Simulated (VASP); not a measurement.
# HoO (Pm-3m) in VASP: notebook

The runs below take HoO through single point, with PBE+U.

Everything below comes from runs of VASP 6.6.1. Logs are shortened: lines on timing, memory, paths and dates and some standing lists are left out, and cuts for length are marked.

## 1. The structure

The structure is cubic, space group Pm-3m (No. 221). The conventional cell has a = 2.757 Å, b = 2.757 Å, c = 2.757 Å, α = 90.00°, β = 90.00°, γ = 90.00°. Around Ho (site symmetry m-3m) lie 8 O at 2.39 Å. O (site symmetry m-3m) has 8 Ho at 2.39 Å as nearest neighbours.

The cell comes from a database or a generator and needn't be the stable form of this composition.

## 2. Single point, PBE+U, collinear spin, antiferromagnetic start

File INCAR:

```
SYSTEM = HoO
  ALGO = Normal
  EDIFF = 1E-6
  ENCUT = 520
  GGA = PE
  ISIF = 2
  ISMEAR = 0
  ISPIN = 2
  LASPH = .TRUE.
  LCHARG = .FALSE.
  LDAU = .TRUE.
  LDAUJ = 0 0
  LDAUL = 3 -1
  LDAUPRINT = 1
  LDAUTYPE = 2
  LDAUU = 7 0
  LMAXMIX = 6
  LORBIT = 11
  LREAL = .FALSE.
  LWAVE = .FALSE.
  MAGMOM = 4 -4 0 0
  NELM = 150
  PREC = Accurate
  SIGMA = 0.05
```

File KPOINTS:

```
k-points
0
G
  6 6 6
  0 0 0
```

File POSCAR:

```
HoO
1.0
    0.0000000000      2.7574736800      2.7574736800
    2.7574736800      0.0000000000      2.7574736800
    2.7574736800      2.7574736800      0.0000000000
Ho O
2 2
Direct
    0.0000000000      0.0000000000      0.0000000000
    0.5000000000      0.5000000000      0.5000000000
    0.2500000000      0.2500000000      0.2500000000
    0.7500000000      0.7500000000      0.7500000000
```

Potentials or basis: VASP PAW PBE potentials, release 64 (Ho, O).

On the command line:

```console
$ cat potpaw_PBE.64/Ho/POTCAR potpaw_PBE.64/O/POTCAR > POTCAR
$ mpirun -np 1 vasp_std > vasp.out
```

OUTCAR:

```text
SYSTEM = HoO
   EDIFF = 1E-6
   ENCUT = 520
   GGA = PE
   ISIF = 2
   ISMEAR = 0
   ISPIN = 2
   LASPH = .TRUE.
   LORBIT = 11
   LREAL = .FALSE.
   NELM = 150
   PREC = Accurate

 ion  position               nearest neighbor table
   1  0.000  0.000  0.000-   4 2.39   4 2.39   4 2.39   3 2.39   4 2.39   3 2.39   3 2.39   3 2.39
                             2 2.76   2 2.76   2 2.76   2 2.76   2 2.76   2 2.76
   2  0.500  0.500  0.500-   3 2.39   3 2.39   3 2.39   3 2.39   4 2.39   4 2.39   4 2.39   4 2.39
                             1 2.76   1 2.76   1 2.76   1 2.76   1 2.76   1 2.76
   3  0.250  0.250  0.250-   1 2.39   1 2.39   1 2.39   1 2.39   2 2.39   2 2.39   2 2.39   2 2.39

   4  0.750  0.750  0.750-   2 2.39   2 2.39   2 2.39   1 2.39   2 2.39   1 2.39   1 2.39   1 2.39

  LATTYP: Found a face centered cubic cell.
 ALAT       =     5.5149473600

  Lattice vectors:

 A1 = (   0.0000000000,   2.7574736800,   2.7574736800)
 A2 = (   2.7574736800,   0.0000000000,   2.7574736800)
 A3 = (   2.7574736800,   2.7574736800,   0.0000000000)

Analysis of symmetry for initial positions (statically):
=====================================================================
 Subroutine PRICEL returns following result:

  LATTYP: Found a simple cubic cell.
 ALAT       =     2.7574736800
[... 12 lines left out ...]
 Subroutine GETGRP returns: Found 48 space group operations
 (whereof 48 operations were pure point group operations)
 out of a pool of 48 trial point group operations.

The static configuration has the point symmetry O_h .

Analysis of symmetry for dynamics (positions and initial velocities):
=====================================================================
 Subroutine PRICEL returns following result:

  LATTYP: Found a simple cubic cell.
 ALAT       =     2.7574736800
[... 12 lines left out ...]
 Subroutine GETGRP returns: Found 48 space group operations
 (whereof 48 operations were pure point group operations)
 out of a pool of 48 trial point group operations.

The dynamic configuration has the point symmetry O_h .

Analysis of structural, dynamic, and magnetic symmetry:
=====================================================================
 Subroutine PRICEL returns following result:

  LATTYP: Found a simple cubic cell.
 ALAT       =     2.7574736800
[... 12 lines left out ...]
 Subroutine GETGRP returns: Found 48 space group operations
 (whereof 48 operations were pure point group operations)
 out of a pool of 48 trial point group operations.

The overall configuration has the point symmetry O_h .

 Subroutine INISYM returns: Found 48 space group operations
 (whereof 48 operations are pure point group operations),
 and found     2 'primitive' translations

----------------------------------------------------------------------------------------

                                     Primitive cell

  volume of cell :      20.9669

  direct lattice vectors                    reciprocal lattice vectors
    -2.757473680  0.000000000  0.000000000    -0.362650787  0.000000000  0.000000000
     0.000000000  0.000000000  2.757473680     0.000000000  0.000000000  0.362650787
     0.000000000  2.757473680  0.000000000     0.000000000  0.362650787  0.000000000
[... 178 lines left out ...]
 -0.0000  1.0081 -0.0000 -0.0000 -0.0000 -0.0000 -0.0000
 -0.0003 -0.0000  0.9963  0.0000  0.0000 -0.0000  0.0000
  0.0000 -0.0000  0.0000  0.9959 -0.0000  0.0000 -0.0000
  0.0000 -0.0000  0.0000 -0.0000  0.9963 -0.0000  0.0003
  0.0000 -0.0000 -0.0000  0.0000 -0.0000  0.9965  0.0000
 -0.0000 -0.0000  0.0000 -0.0000  0.0003  0.0000  0.9961

 occupancies and eigenvectors

  o =  0.0067  v =  0.0000 -0.0000  0.0000 -0.0000  0.0000 -1.0000  0.0000  0.0000  0.0000  0.0000  0.0000  0.0000  0.0000  0.0000      0.0000  0.0000  0.0000  0.0000  0.0000  0.0000  0.0000  0.0000  0.0000  0.0000  0.0000  0.0000  0.0000  0.0000
  o =  0.0067  v =  0.6124  0.0000 -0.7906 -0.0000  0.0000  0.0000  0.0000  0.0000  0.0000  0.0000  0.0000  0.0000  0.0000  0.0000      0.0000  0.0000  0.0000  0.0000  0.0000  0.0000  0.0000  0.0000  0.0000  0.0000  0.0000  0.0000  0.0000  0.0000
  o =  0.0067  v =  0.0000  0.0000  0.0000 -0.0000  0.7906  0.0000  0.6124  0.0000  0.0000  0.0000  0.0000  0.0000  0.0000  0.0000      0.0000  0.0000  0.0000  0.0000  0.0000  0.0000  0.0000  0.0000  0.0000  0.0000  0.0000  0.0000  0.0000  0.0000
  o =  0.0778  v =  0.0000  1.0000  0.0000 -0.0000 -0.0000 -0.0000 -0.0000  0.0000  0.0000  0.0000  0.0000  0.0000  0.0000  0.0000      0.0000  0.0000  0.0000  0.0000  0.0000  0.0000  0.0000  0.0000  0.0000  0.0000  0.0000  0.0000  0.0000  0.0000
  o =  0.9911  v = -0.7906  0.0000 -0.6124 -0.0000  0.0000  0.0000  0.0000  0.0000  0.0000  0.0000  0.0000  0.0000  0.0000  0.0000      0.0000  0.0000  0.0000  0.0000  0.0000  0.0000  0.0000  0.0000  0.0000  0.0000  0.0000  0.0000  0.0000  0.0000
  o =  0.9911  v =  0.0000 -0.0000  0.0000 -0.0004  0.6124  0.0000 -0.7906  0.0000  0.0000  0.0000  0.0000  0.0000  0.0000  0.0000      0.0000  0.0000  0.0000  0.0000  0.0000  0.0000  0.0000  0.0000  0.0000  0.0000  0.0000  0.0000  0.0000  0.0000
  o =  0.9911  v =  0.0000  0.0000 -0.0000  1.0000  0.0002 -0.0000 -0.0003  0.0000  0.0000  0.0000  0.0000  0.0000  0.0000  0.0000      0.0000  0.0000  0.0000  0.0000  0.0000  0.0000  0.0000  0.0000  0.0000  0.0000  0.0000  0.0000  0.0000  0.0000
  o =  0.9959  v =  0.0000  0.0000  0.0000  0.0000  0.0000  0.0000  0.0000  0.0000 -0.0000  0.0000 -1.0000 -0.0001  0.0000  0.0001      0.0000  0.0000  0.0000  0.0000  0.0000  0.0000  0.0000  0.0000  0.0000  0.0000  0.0000  0.0000  0.0000  0.0000
  o =  0.9959  v =  0.0000  0.0000  0.0000  0.0000  0.0000  0.0000  0.0000 -0.0005 -0.0000 -0.0004 -0.0002  0.6124  0.0000 -0.7906      0.0000  0.0000  0.0000  0.0000  0.0000  0.0000  0.0000  0.0000  0.0000  0.0000  0.0000  0.0000  0.0000  0.0000
  o =  0.9959  v =  0.0000  0.0000  0.0000  0.0000  0.0000  0.0000  0.0000  0.7906 -0.0000  0.6124  0.0000  0.0004  0.0000 -0.0005      0.0000  0.0000  0.0000  0.0000  0.0000  0.0000  0.0000  0.0000  0.0000  0.0000  0.0000  0.0000  0.0000  0.0000
  o =  0.9965  v =  0.0000  0.0000  0.0000  0.0000  0.0000  0.0000  0.0000 -0.0005 -0.0000  0.0006  0.0000 -0.7906 -0.0001 -0.6124      0.0000  0.0000  0.0000  0.0000  0.0000  0.0000  0.0000  0.0000  0.0000  0.0000  0.0000  0.0000  0.0000  0.0000
  o =  0.9965  v =  0.0000  0.0000  0.0000  0.0000  0.0000  0.0000  0.0000  0.6124  0.0000 -0.7906  0.0000 -0.0006 -0.0000 -0.0005      0.0000  0.0000  0.0000  0.0000  0.0000  0.0000  0.0000  0.0000  0.0000  0.0000  0.0000  0.0000  0.0000  0.0000
  o =  0.9965  v =  0.0000  0.0000  0.0000  0.0000  0.0000  0.0000  0.0000  0.0000 -0.0000 -0.0000  0.0000 -0.0001  1.0000 -0.0000      0.0000  0.0000  0.0000  0.0000  0.0000  0.0000  0.0000  0.0000  0.0000  0.0000  0.0000  0.0000  0.0000  0.0000
  o =  1.0081  v =  0.0000  0.0000  0.0000  0.0000  0.0000  0.0000  0.0000 -0.0000  1.0000  0.0000 -0.0000 -0.0000  0.0000 -0.0000      0.0000  0.0000  0.0000  0.0000  0.0000  0.0000  0.0000  0.0000  0.0000  0.0000  0.0000  0.0000  0.0000  0.0000

 number of electron      53.9999971 magnetization      -0.0000000

 Free energy of the ion-electron system (eV)
  ---------------------------------------------------
  ext. energy  EPLUGINS =         0.00000000
  ---------------------------------------------------
  free energy    TOTEN  =       -26.68522770 eV

  energy without entropy =      -26.67813511  energy(sigma->0) =      -26.68168140

 E-fermi :   8.6141     XC(G=0): -13.9159

 val. band max:        8.5722279982   @ k =   0.5000   0.3333   0.0000
 cond. band min:       8.6474961887   @ k =   0.1667   0.1667   0.0000
 fundamental gap:      0.0752681905
 Fermi energy:         8.6140972307

 spin component 1

 k-point     1 :       0.0000    0.0000    0.0000
  band No.  band energies     occupation
      1     -41.7068      1.00000
      2     -39.7294      1.00000
      3     -17.0015      1.00000
      4     -17.0015      1.00000
      5     -17.0015      1.00000
      6     -14.8079      1.00000
[... 549 lines left out ...]
     31       9.8540      0.00000
     32      10.0403      0.00000
 Fermi energy:         8.6140972307

 spin component 2

 k-point     1 :       0.0000    0.0000    0.0000
  band No.  band energies     occupation
      1     -41.7068      1.00000
      2     -39.7294      1.00000
      3     -17.0015      1.00000
      4     -17.0015      1.00000
      5     -17.0015      1.00000
      6     -14.8079      1.00000
[... 549 lines left out ...]
     31       9.8540      0.00000
     32      10.0403      0.00000

------------------------ aborting loop because EDIFF is reached ----------------------------------------

  FORCE on cell =-STRESS in cart. coord.  units (eV):
  Direction    XX          YY          ZZ          XY          YZ          ZX
  --------------------------------------------------------------------------------------
  -------------------------------------------------------------------------------------
  Total       13.2547018     13.2547018     13.2547018      0.0000000      0.0000000      0.0000000
  in kB      506.4264955    506.4264955    506.4264955      0.0000000      0.0000000      0.0000000
  external PRESSURE =     506.4264955 kB  Pullay stress =       0.0000000 kB

 VOLUME and BASIS-vectors are now :
 -----------------------------------------------------------------------------
  energy-cutoff  :      520.00
  volume of cell :       41.93
      direct lattice vectors                 reciprocal lattice vectors
     0.000000000  2.757473680  2.757473680    -0.181325393  0.181325393  0.181325393
     2.757473680  0.000000000  2.757473680     0.181325393 -0.181325393  0.181325393
     2.757473680  2.757473680  0.000000000     0.181325393  0.181325393 -0.181325393

 POSITION                                       TOTAL-FORCE (eV/Angst)
 -----------------------------------------------------------------------------------
      0.00000      0.00000      0.00000         0.000000      0.000000     -0.000000
      2.75747      2.75747      2.75747        -0.000000     -0.000000      0.000000
      1.37874      1.37874      1.37874        -0.000000     -0.000000     -0.000000
      4.13621      4.13621      4.13621        -0.000000      0.000000     -0.000000
 -----------------------------------------------------------------------------------
    total drift:                                0.000000     -0.000000      0.000000

  FREE ENERGIE OF THE ION-ELECTRON SYSTEM (eV)
  ---------------------------------------------------
  free  energy   TOTEN  =       -26.6852276997 eV

  energy  without entropy=      -26.6781351065  energy(sigma->0) =      -26.68168140

 total charge

# of ion       s       p       d       f       tot
--------------------------------------------------
    1        2.078   5.769   1.008  10.043  18.899
    2        2.078   5.769   1.008  10.043  18.899
    3        1.553   3.528   0.000   0.000   5.081
    4        1.553   3.528   0.000   0.000   5.081
--------------------------------------------------
tot          7.263  18.593   2.017  20.087  47.960

 magnetization (x)

# of ion       s       p       d       f       tot
--------------------------------------------------
    1        0.003  -0.029   0.036   3.913   3.924
    2       -0.003   0.029  -0.036  -3.913  -3.924
    3        0.000   0.000   0.000   0.000   0.000
    4        0.000   0.000   0.000   0.000   0.000
--------------------------------------------------
tot          0.000   0.000   0.000   0.000   0.000
```

Run time: 3.6 min. Hardware: 1 thread of AMD EPYC 9R45 (Zen 5), shared host; peak memory 0.2 GiB.

Results:

| Item | Value |
| --- | --- |
| Free energy | -26.6852 eV |
| Pressure | 50.6 GPa |
| Band gap on the k mesh | none (metal or under the smearing width) |
| Net moment | 0.00 μB per cell |
| Site moments | Ho +3.92, -3.92; O +0.00 μB |
| Valence electrons inside the program's atomic spheres | Ho 18.90; O 5.08 |

Eigenvalues of the final occupation matrices:
```
    site  spin  trace                         eigenvalues
site 1 f     1   6.99  1.00 1.00 1.00 1.00 1.00 1.00 1.01
site 1 f     2   3.07  0.01 0.01 0.01 0.08 0.99 0.99 0.99
site 2 f     1   3.07  0.01 0.01 0.01 0.08 0.99 0.99 0.99
site 2 f     2   6.99  1.00 1.00 1.00 1.00 1.00 1.00 1.01
```

Caveat: the magnetic or orbital state may not be the lowest; the pressure on the cell as given is tens of GPa; spin-orbit coupling is left out, which moves the levels of the heavy elements.

## 3. Single point, PBE+U, collinear spin, ferromagnetic start

This run uses another cell than the first one: it holds 2 atoms, not 4.

File INCAR:

```
ALGO     = Normal         # electronic algorithm
EDIFF    = 1E-6           # SCF threshold, eV
ENCUT    = 520            # plane-wave cutoff, eV
GGA      = PE             # functional
ISIF     = 2              # what is computed and relaxed
ISMEAR   = 0              # smearing method
ISPIN    = 2              # spin polarisation
LASPH    = T              # aspherical terms in the spheres
LCHARG   = F              # write CHGCAR
LDAU     = T              # DFT+U
LDAUJ    = 0 0          
LDAUL    = 3 -1           # shell
LDAUPRINT= 1            
LDAUTYPE = 2            
LDAUU    = 7 0            # U, eV
LMAXMIX  = 6              # l up to which the mixer works
LORBIT   = 11             # projections on sites
LREAL    = F              # projectors in reciprocal space
LWAVE    = F              # write WAVECAR
MAGMOM   = 4 0            # initial moments
NBANDS   = 24             # bands
NELM     = 150            # most SCF steps
NUPDOWN  = 4              # fixed moment
PREC     = Accurate       # precision mode
SIGMA    = 0.05           # smearing width, eV
```

File KPOINTS:

```
k-points
0
Gamma
  7 7 7
```

File POSCAR:

```
HoO
1.0
    2.7574736800      0.0000000000      0.0000000000
    0.0000000000      2.7574736800      0.0000000000
    0.0000000000      0.0000000000      2.7574736800
Ho O
1 1
Direct
    0.0000000000      0.0000000000      0.0000000000
    0.5000000000      0.5000000000      0.5000000000
```

Potentials or basis: VASP PAW PBE potentials, release 64 (Ho, O).

On the command line:

```console
$ cat potpaw_PBE.64/Ho/POTCAR potpaw_PBE.64/O/POTCAR > POTCAR
$ mpirun -np 1 vasp_std > vasp.out
```

Run time: 31 s. Hardware: 1 thread of AMD EPYC 9R45 (Zen 5), shared host; peak memory 0.14 GiB.

Results (log left out):

```yaml
Free_energy: -13.3704 eV
Pressure: 50.0 GPa
Net_moment: 4.00 μB per cell
Site_moments: Ho +3.90; O -0.01 μB
Valence_electrons_inside_the_program's_atomic_spheres: Ho 18.92; O 5.08
```

Eigenvalues of the final occupation matrices:
| site | spin | trace | eigenvalues |
| --- | --- | --- | --- |
| site 1 f | 1 | 6.98 | 1.00 1.00 1.00 1.00 1.00 1.00 1.01 |
| site 1 f | 2 | 3.15 | 0.01 0.01 0.01 0.16 0.99 0.99 0.99 |

Caveat: the magnetic or orbital state may not be the lowest; the pressure on the cell as given is tens of GPa; spin-orbit coupling is left out, which moves the levels of the heavy elements; the total moment is fixed, so each spin has its own Fermi level. The state reached can hang on the start; a lower one may exist.
